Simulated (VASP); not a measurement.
Data:

```xyz
4
Lattice="3.7701 0.0000 0.0000 0.0000 3.7701 0.0000 0.0000 0.0000 4.6400" Properties=species:S:1:pos:R:3 pbc="T T T"
Sn     1.8850     0.0000     3.4912
Sn     0.0000     1.8850     1.1488
O      1.8850     1.8850     0.0000
O      0.0000     0.0000     0.0000
```

Computed with LDA (Ceperley-Alder, Perdew-Zunger) with spin-orbit coupling, VASP's LDA PAW potentials (set 64) (plane waves; VASP). Run with 520 eV cut-off, 7×7×6 Γ-centred mesh, Gaussian smearing of 0.050 eV, potentials Sn_d O.

The job: SnO (litharge), 4 atoms, LDA+SOC, static run followed by bands along nine high-symmetry lines (5 k-points each), 520 eV, 7×7×6 Γ-centred mesh. Roughly how much core time does it take on a busy server core?

About 8 core-minutes (one run on a shared machine, a rough figure). It had 40 irreducible k-points, 48 bands, up to 3604 plane-wave coefficients per band (both spinor components together) and 15 electronic steps.

The compound is SnO in the litharge structure. It was relaxed first, which changed the volume by -6 %.
